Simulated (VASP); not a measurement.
# GaS monolayer and its bilayer, part 3 of 9

Aim: relax GaS monolayer, place its levels against the vacuum, then find how two sheets stack and bind.

VASP 6.6.1, plane waves and PAW; the level of theory is named at each step.

So far. Step 2 (Relaxing the monolayer): The run ended after 11 ionic steps, 0.036 eV below its first step, once forces and stress met EDIFFG = -0.015. Step 3 (A second relaxation): The start already met the threshold, so nothing moved.

## (4) Potential and states of the slab

Level of this step: r2SCAN with rVV10; plane waves and PAW (Ga, S) (VASP).

A static run writes the electrostatic potential without exchange and correlation (LVHAR), which is flat in the vacuum and gives the level to count from. The dipole correction cancels the field that unlike faces would set up across the vacuum.

INCAR

```
SYSTEM = GaS
PREC = Normal
ENCUT = 350
EDIFF = 1E-06
NELM = 120
ISMEAR = 0
SIGMA = 0.03
LREAL = .FALSE.
ALGO = Normal
METAGGA = R2SCAN
LUSE_VDW = .TRUE.
IVDW_NL = 2
BPARAM = 11.95
CPARAM = 0.0093
LASPH = .TRUE.
NBANDS = 15
LORBIT = 11
LWAVE = .FALSE.
LCHARG = .TRUE.
IDIPOL = 3
LDIPOL = .TRUE.
DIPOL = 0.5 0.5 0.5
LVHAR = .TRUE.
LVACPOTAV = .TRUE.
NEDOS = 1500
LELF = .TRUE.
```

POSCAR

```
GaS
1.0
    3.5826026901      0.0000000000      0.0000000000
   -1.7913013451      3.1026249413      0.0000000000
    0.0000000000      0.0000000000     22.0000000000
Ga S
2 2
Direct
    0.3333333333      0.6666666667      0.4446350954
    0.3333333333      0.6666666667      0.5553649046
    0.6666666667      0.3333333333      0.3953855115
    0.6666666667      0.3333333333      0.6046144885
```

KPOINTS

```
Automatic mesh
0
Gamma
12 12 1
0 0 0
```

KPOINTS_OPT

```
Line mode
14
Line-mode
Reciprocal
  0.00000000   0.00000000   0.00000000 GAMMA
  0.50000000   0.00000000   0.00000000 M

  0.50000000   0.00000000   0.00000000 M
  0.33333333   0.33333333   0.00000000 K

  0.33333333   0.33333333   0.00000000 K
  0.00000000   0.00000000   0.00000000 GAMMA
```

Potentials, in the order of the species: Ga and S (PBE family, release 64).

Started as:

```console
mpirun -np 4 vasp_std
```

What it wrote:

```text
[banner, memory and clock lines left out]
running    4 mpi-ranks, on    1 nodes
 distrk:  each k-point on    4 cores,    1 groups
 distr:  one band on    1 cores,    4 groups

 POSCAR found type information on POSCAR GaS
 POSCAR found :  2 types and       4 ions
 [... a notice as in an earlier step ...]

 [... a notice as in an earlier step ...]

 LDA part: xc-table for (None), standard interpolation
|                                                                             |
|           W    W    AA    RRRRR   N    N  II  N    N   GGGG   !!!           |
|           W    W   A  A   R    R  NN   N  II  NN   N  G    G  !!!           |
|           W    W  A    A  R    R  N N  N  II  N N  N  G       !!!           |
|           W WW W  AAAAAA  RRRRR   N  N N  II  N  N N  G  GGG   !            |
|           WW  WW  A    A  R   R   N   NN  II  N   NN  G    G                |
|           W    W  A    A  R    R  N    N  II  N    N   GGGG   !!!           |
|                                                                             |
|     The number of bands has been changed from the values supplied in        |
|     The orbitals not found in the WAVECAR file will be initialized with     |
|     random numbers, which is usually adequate. For correlated               |
|     calculations, however, you should redo the groundstate calculation.     |
|     I found NBANDS = 15. Now, NBANDS = 16.                                  |
|                                                                             |

 POSCAR, INCAR and KPOINTS ok, starting setup
 FFT: planning ... GRIDC
 FFT: planning ... GRID_SOFT
 FFT: planning ... GRID
 WAVECAR not read
 entering main loop
       N       E                     dE             d eps       ncg     rms          rms(c)
Total rVV10 correction in eV:      0.5347773    23.5777878
DAV:   1     0.776461119342E+02    0.77646E+02   -0.49112E+03   608   0.599E+02
DAV:   2    -0.311895849498E+02   -0.10884E+03   -0.10266E+03   832   0.137E+02
DAV:   3    -0.441338753085E+02   -0.12944E+02   -0.12822E+02   856   0.549E+01
DAV:   4    -0.444515558225E+02   -0.31768E+00   -0.31722E+00   768   0.105E+01
DAV:   5    -0.444603158679E+02   -0.87600E-02   -0.87579E-02   872   0.176E+00    0.956E+00
Total rVV10 correction in eV:      0.5464323    23.5780722
DAV:   6    -0.414101412287E+02    0.30502E+01   -0.10792E+00   800   0.630E+00    0.752E+00
Total rVV10 correction in eV:      0.5656558    23.5789591
DAV:   7    -0.414315783934E+02   -0.21437E-01   -0.53280E-01   840   0.388E+00    0.108E+00
Total rVV10 correction in eV:      0.5621842    23.5787476
DAV:   8    -0.414151233654E+02    0.16455E-01   -0.64384E-02   744   0.145E+00    0.973E-01
Total rVV10 correction in eV:      0.5642292    23.5787158
DAV:   9    -0.414174354800E+02   -0.23121E-02   -0.54174E-03   800   0.440E-01    0.188E-01
Total rVV10 correction in eV:      0.5655811    23.5786019
DAV:  10    -0.414183084377E+02   -0.87296E-03   -0.58625E-04   760   0.171E-01    0.610E-02
Total rVV10 correction in eV:      0.5661878    23.5784525
DAV:  11    -0.414190249453E+02   -0.71651E-03   -0.29246E-04   768   0.106E-01    0.537E-02
Total rVV10 correction in eV:      0.5667100    23.5783657
DAV:  12    -0.414192590967E+02   -0.23415E-03   -0.55159E-05   792   0.504E-02    0.324E-02
Total rVV10 correction in eV:      0.5672799    23.5781325
DAV:  13    -0.414195559892E+02   -0.29689E-03   -0.10329E-04   696   0.569E-02    0.221E-02
Total rVV10 correction in eV:      0.5674245    23.5780299
DAV:  14    -0.414196902426E+02   -0.13425E-03   -0.11890E-05   768   0.212E-02    0.882E-03
Total rVV10 correction in eV:      0.5676724    23.5778646
DAV:  15    -0.414198926219E+02   -0.20238E-03   -0.32682E-05   696   0.280E-02    0.680E-03
Total rVV10 correction in eV:      0.5677249    23.5778000
DAV:  16    -0.414199629987E+02   -0.70377E-04   -0.12136E-05   768   0.158E-02    0.627E-03
Total rVV10 correction in eV:      0.5677376    23.5777893
DAV:  17    -0.414199803428E+02   -0.17344E-04   -0.54793E-06   696   0.121E-02    0.399E-03
Total rVV10 correction in eV:      0.5677193    23.5777945
DAV:  18    -0.414199911501E+02   -0.10807E-04   -0.63519E-06   672   0.115E-02    0.178E-03
Total rVV10 correction in eV:      0.5677113    23.5778022
DAV:  19    -0.414199979750E+02   -0.68249E-05   -0.65906E-07   712   0.611E-03    0.171E-03
Total rVV10 correction in eV:      0.5677089    23.5778128
Total rVV10 correction in eV:      0.5677087    23.5778078
DAV:  21    -0.414200034545E+02   -0.29274E-05   -0.25049E-07   640   0.382E-03    0.612E-04
Total rVV10 correction in eV:      0.5677079    23.5778080
DAV:  22    -0.414200040545E+02   -0.60006E-06   -0.10431E-07   616   0.296E-03
|                                                                             |
|           W    W    AA    RRRRR   N    N  II  N    N   GGGG   !!!           |
|           W    W   A  A   R    R  NN   N  II  NN   N  G    G  !!!           |
|           W    W  A    A  R    R  N N  N  II  N N  N  G       !!!           |
|           W WW W  AAAAAA  RRRRR   N  N N  II  N  N N  G  GGG   !            |
|           WW  WW  A    A  R   R   N   NN  II  N   NN  G    G                |
|           W    W  A    A  R    R  N    N  II  N    N   GGGG   !!!           |
|                                                                             |
|     Did not find any points to average over, which means that no vacuum     |
|     field-free region was found. Please increase the size of  your cell     |
|     in the dimension of the dipole correction to obtain accurate            |
|     workfunction values.                                                    |
|                                                                             |

Total rVV10 correction in eV:      0.5677084    23.5778049
Total rVV10 correction in eV:      0.5677079    23.5778066
   1 F= -.41420004E+02 E0= -.41420004E+02  d E =-.146634E-11
 Start KPOINTS_OPT (optional k-point list driver)
k-point batch [1-19\42]
       N       E                     dE             ncg
DAV:   1    -0.740908976823E+03   -0.63714E+04      608
DAV:   2    -0.276843410637E+04   -0.20275E+04      952
DAV:   3    -0.298837586789E+04   -0.21994E+03      776
DAV:   4    -0.299308388923E+04   -0.47080E+01      832
DAV:   5    -0.299321842714E+04   -0.13454E+00      832
DAV:   6    -0.299322500182E+04   -0.65747E-02      888
DAV:   7    -0.299322523777E+04   -0.23595E-03      856
DAV:   8    -0.299322525218E+04   -0.14406E-04      856
DAV:   9    -0.299322525268E+04   -0.49737E-06      640
[...]
k-point batch [39-42\42]
       N       E                     dE             ncg
DAV:   1     0.615729524050E+04   -0.22940E+03      128
DAV:   2     0.577398669156E+04   -0.38331E+03      200
DAV:   3     0.572053379028E+04   -0.53453E+02      168
DAV:   4     0.571946508199E+04   -0.10687E+01      184
DAV:   5     0.571944673407E+04   -0.18348E-01      176
DAV:   6     0.571944563565E+04   -0.10984E-02      200
DAV:   7     0.571944559831E+04   -0.37345E-04      184
DAV:   8     0.571944559816E+04   -0.14331E-06      144
```

It took 36 s on 4 MPI ranks of Intel Xeon 6975P-C (Granite Rapids), shared host; peak memory 0.71 GiB; 2 min of CPU time.

OUTCAR, selected parts (step 4):

```text
The static configuration has the point symmetry D_3h.

 Found     19 irreducible k-points:

   k-points           NKPTS =     19   k-points in BZ     NKDIM =     19   number of bands    NBANDS=     16

   NELECT =      18.0000    total number of electrons

 E-fermi :  -3.4666

 k-point     1 :       0.0000    0.0000    0.0000
  band No.  band energies     occupation
    ...
      5      -4.5242      2.00000
      6      -4.5242      2.00000
      7      -4.4217      2.00000
      8      -4.4217      2.00000
      9      -3.7008      2.00000
     10      -0.4011      0.00000
     11       0.6350      0.00000
     12       2.1723      0.00000
     13       2.1723      0.00000
     14       2.8229      0.00000
    ...

 k-point     5 :       0.3333   -0.0000    0.0000
  band No.  band energies     occupation
    ...
      5      -7.2307      2.00000
      6      -5.8456      2.00000
      7      -5.5943      2.00000
      8      -5.3933      2.00000
      9      -4.0656      2.00000
     10      -0.5163      0.00000
     11       0.1106      0.00000
     12       2.0674      0.00000
     13       2.1241      0.00000
     14       2.8401      0.00000
    ...

  Total        0.0072071      0.0072071     -0.0311496     -0.0000000     -0.0000000      0.0000000
  in kB        0.0472192      0.0472192     -0.2040858     -0.0000000     -0.0000000      0.0000000
  external PRESSURE =      -0.0365491 kB  Pullay stress =       0.0000000 kB

 POSITION                                       TOTAL-FORCE (eV/Angst)
 -----------------------------------------------------------------------------------
     -0.00000      2.06842      9.78197         0.000000     -0.000000     -0.005799
     -0.00000      2.06842     12.21803         0.000000     -0.000000      0.005799
      1.79130      1.03421      8.69848        -0.000000      0.000000      0.003200
      1.79130      1.03421     13.30152        -0.000000      0.000000     -0.003200
 -----------------------------------------------------------------------------------
    total drift:                                0.000010     -0.000006      0.000000

  FREE ENERGIE OF THE ION-ELECTRON SYSTEM (eV)
  ---------------------------------------------------
  free  energy   TOTEN  =       -41.4200040545 eV

  energy  without entropy=      -41.4200040545  energy(sigma->0) =      -41.42000405

 vacuum level on the upper side and lower side of the slab         2.924         2.924

[... 13 parts as in an earlier step ...]

[... 1 further part left out ...]
```

This step gave:

| Quantity | Value |
| --- | --- |
| Fermi energy | -3.467 eV |
| least gap on mesh and path | 2.829 eV |
| least direct gap on mesh and path | 3.300 eV |
| vacuum levels | 2.924, 2.924 eV |
| ionisation potentials of the upper and lower face | 6.525, 6.525 eV |
| electron affinities of the upper and lower face | 3.697, 3.697 eV |

The electronic bands at the labelled points (eV, zero at the valence-band top; v1 is the highest filled band, c1 the lowest empty one):

```tsv
point	v4	v3	v2	v1	c1	c2	c3	c4
Γ	-0.92	-0.82	-0.82	-0.10	3.20	4.24	5.77	5.77
0.54 of the way	-2.40	-1.76	-1.58	-0.17	3.43	4.01	6.03	6.04
M	-2.27	-2.05	-1.92	-1.26	2.83	3.24	5.07	5.28
0.46 of the way	-3.00	-2.62	-1.78	-1.26	3.25	3.94	5.55	5.85
K	-3.95	-2.32	-1.66	-1.43	2.98	4.42	5.44	6.28
0.54 of the way	-2.36	-2.19	-1.93	-0.12	4.16	4.56	5.49	6.53
Γ	-0.92	-0.82	-0.82	-0.10	3.20	4.24	5.77	5.77
```

Of the projections kept (Ga, S), the largest for each band there; the rest of the weight can lie on other orbitals:

```tsv
point	v4	v3	v2	v1	c1	c2	c3	c4
Γ	S 0.76	S 0.78	S 0.78	S 0.62	Ga 0.54	Ga 0.74	Ga 0.93	Ga 0.93
M	S 0.65	S 0.69	S 0.78	Ga 0.62	Ga 0.62	Ga 0.71	Ga 0.85	Ga 0.80
K	S 0.62	S 0.74	S 0.82	Ga 0.77	Ga 0.65	Ga 0.69	Ga 0.57	Ga 0.74
Γ	S 0.76	S 0.78	S 0.78	S 0.62	Ga 0.54	Ga 0.74	Ga 0.93	Ga 0.93
```

Zero at the Fermi level. Table of planar average of the electrostatic potential by height:

```tsv
height (Å)	planar average of the electrostatic potential (eV)
0	6.39
1	6.39
2	6.39
3	6.39
4	6.39
5	6.39
6	6.38
7	6.19
8	1.39
9	-10.8
10	-1.10
11	2.97
12	-1.10
13	-10.8
14	1.39
15	6.19
16	6.38
17	6.39
18	6.39
19	6.39
20	6.39
21	6.39
```

Density of states in the PAW spheres, an atom over height of the layer and energy from the Fermi level.

Values in states/eV, 22 rows by 4 columns, each cell a mean:
```
0.00 0.00 0.00 0.00
0.17 0.13 0.13 0.17
0.20 0.19 0.19 0.20
0.18 0.20 0.20 0.18
0.45 0.43 0.43 0.45
0.43 0.26 0.26 0.43
0.96 0.33 0.33 0.96
1.02 0.44 0.44 1.02
0.55 0.29 0.29 0.55
0.38 0.26 0.26 0.38
0.58 0.47 0.47 0.58
0.33 0.27 0.27 0.33
0.11 0.10 0.10 0.11
0.07 0.07 0.07 0.07
0.07 0.08 0.08 0.07
0.10 0.12 0.12 0.10
0.25 0.41 0.41 0.25
0.29 0.63 0.63 0.29
0.14 0.36 0.36 0.14
0.16 0.50 0.50 0.16
0.00 0.00 0.00 0.00
0.00 0.00 0.00 0.00
```
Columns: height of the layer (Å) from 8.7 to 13.3 (not evenly spaced); rows upwards: energy from the Fermi level (eV) from -7.9 to 0.5.

ELF in the ca plane at fractional y = 0.333, with atoms of S within 0.2 Å of it. It is the smooth field of the valence electrons, not physical close to the nuclei.

Values, 5 rows by 16 columns, each cell a mean:
```
0.00 0.00 0.00 0.00 0.03 0.33 0.77 0.82 0.70 0.17 0.21 0.74 0.82 0.73 0.26 0.00
0.00 0.00 0.00 0.00 0.01 0.37 0.89 0.60 0.69 0.13 0.18 0.68 0.65 0.87 0.49 0.00
0.00 0.00 0.00 0.00 0.01 0.32 0.76 0.81 0.70 0.18 0.22 0.74 0.82 0.74 0.25 0.01
0.00 0.00 0.00 0.00 0.00 0.08 0.20 0.40 0.47 0.50 0.49 0.47 0.38 0.17 0.05 0.00
0.00 0.00 0.00 0.00 0.01 0.03 0.17 0.38 0.46 0.51 0.50 0.46 0.36 0.16 0.07 0.02
```
Columns run along c (16.0 Å, from fractional 0.06 to 0.78 of the cell), rows up along a (3.6 Å). Atoms in or near the plane, at fractional coordinates: S at (0.40, 0.67), S at (0.60, 0.67).

Valence density in the ca plane at fractional y = 0.333, with atoms of S within 0.2 Å of it. It is the smooth field of the valence electrons, not physical close to the nuclei.

Ten even steps from '0' (0.0 e/Å³) to '9' (1.1 e/Å³), each cell a mean:
```
00000000000000000014664210000123565210000000
00000000000000000148998410000126999620000000
00000000000000000269239520000138707931000000
00000000000000000169669510000137959830000000
00000000000000000136896310000125897410000000
00000000000000000012343210000112332100000000
00000000000000000000111111101111110000000000
00000000000000000000011111111111110000000000
00000000000000000001222111000112221000000000
```
Columns run along c (16.0 Å, from fractional 0.06 to 0.78 of the cell), rows up along a (3.6 Å). Atoms in or near the plane, at fractional coordinates: S at (0.40, 0.67), S at (0.60, 0.67).

The map of layer states is cut here 0.5 eV above the Fermi level, so it leaves out the states above that.

The vacuum level lies 6.53 eV above the highest filled level at the upper face; both faces agree, as the slab has next to no dipole.

The program found no field-free point at its default tolerance, but its printed level agrees with the flat part of the planar average.

(Part 3 of 9 ends here.)

[Lines on the potential files, build, host, timing and source positions are cut from VASP's logs without a mark.]

[Logs are printed without paths, hosts, clocks, repeated set-up lines and the standing remarks that a program may print on its own settings, such as how far it seeks lower states.]

[Hosts, paths, dates, database ids (printed as entryN), source tags and the programs' standing remarks are cut or masked in the printed files.]

[Runs that stopped without an error message from VASP are left out.]

[In band tables of VASP the shares of atoms and orbitals are scaled to a sum of 1 inside the atoms' spheres.]
